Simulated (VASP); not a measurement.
Crystal: BaFeO3.

```
CELL_PARAMETERS angstrom
-2.94968 2.94968 4.32859
2.94968 -2.94968 4.32859
2.94968 2.94968 -4.32859
ATOMIC_POSITIONS crystal
Ba 0.25000 0.75000 0.50000
Ba 0.75000 0.25000 0.50000
Fe 0.00000 0.00000 0.00000
Fe 0.50000 0.50000 0.00000
O 0.28691 0.28691 0.00000
O 0.22544 0.77456 0.00000
O 0.71309 0.71309 0.00000
O 0.22544 0.22544 0.45089
O 0.77456 0.22544 0.00000
O 0.77456 0.77456 0.54911
```

The cell was built by a generator and needn't be a form met in nature.

| Property | Result |
| --- | --- |
| Program | VASP 6.6.1 |
| Task | relaxation of cell and atoms |
| Functional | PBE |
| Potentials or basis | VASP PAW PBE potentials, release 64 (Ba_sv, Fe, O) |
| Cutoff | 520 eV |
| k mesh | 4 × 4 × 4 |
| Occupations | gaussian, width 0.15 eV |
| Spin | collinear spin, ferromagnetic start |
| Starting moments | [0.0, 0.0, 3.0, 3.0, 0.0, 0.0, 0.0, 0.0, 0.0, 0.0] μB |

At the start: pressure -10.6 GPa; volume 15.06 Å³/atom.

Q: How do energy, volume and symmetry change on relaxing?

A: Over 11 steps the energy falls by 97.6 meV/atom and the volume is 13.04 Å³/atom (-13.5 %); space group I4/mmm (No. 139, to 0.05 Å); moment 7.89 μB per cell.

Step by step:
```csv
step,energy change (eV),largest force (eV/Å),pressure (GPa),volume (Å³)
1,0.0000,0.7636,-10.62,150.65
2,-0.6193,1.8332,6.09,129.91
3,-0.7245,1.0832,1.63,134.39
4,-0.7264,0.9899,-0.50,136.27
5,-0.7282,1.0138,0.02,135.79
6,-0.9183,0.4671,0.19,132.51
7,-0.9677,0.2962,0.36,130.37
8,-0.9711,0.2654,0.64,129.48
9,-0.9759,0.0098,-0.54,130.65
10,-0.9763,0.0355,-0.51,130.46
11,-0.9764,0.0668,-0.10,130.37
```

Final structure:
```cif
data_structure
_symmetry_space_group_name_H-M 'P 1'
_symmetry_Int_Tables_number 1
_cell_length_a 5.7474
_cell_length_b 5.7474
_cell_length_c 5.7474
_cell_angle_alpha 121.807
_cell_angle_beta 121.807
_cell_angle_gamma 86.898
_cell_volume 130.37
loop_
_atom_site_label
_atom_site_type_symbol
_atom_site_fract_x
_atom_site_fract_y
_atom_site_fract_z
_atom_site_occupancy
Ba1 Ba 0.25000 0.75000 0.50000 1
Ba2 Ba 0.75000 0.25000 0.50000 1
Fe1 Fe 0.00000 0.00000 0.00000 1
Fe2 Fe 0.50000 0.50000 0.00000 1
O1 O 0.28165 0.28165 0.00000 1
O2 O 0.23838 0.76162 0.00000 1
O3 O 0.71835 0.71835 0.00000 1
O4 O 0.23838 0.23838 0.47676 1
O5 O 0.76162 0.23838 0.00000 1
O6 O 0.76162 0.76162 0.52324 1
```

Caveat: the k mesh is coarse (spacing up to 0.38 Å⁻¹), so the values aren't converged; only a ferromagnetic start was run, and an antiferromagnetic order may lie lower in energy.

Timing: the PBE cell relaxation behind this (10 atoms in its input) needed 7.1 min of wall time on 2 MPI ranks of Intel Xeon Platinum 8488C (Sapphire Rapids). Command: `mpirun -np 2 vasp_std > vasp.out`. The host was shared with other jobs, which can slow a run.
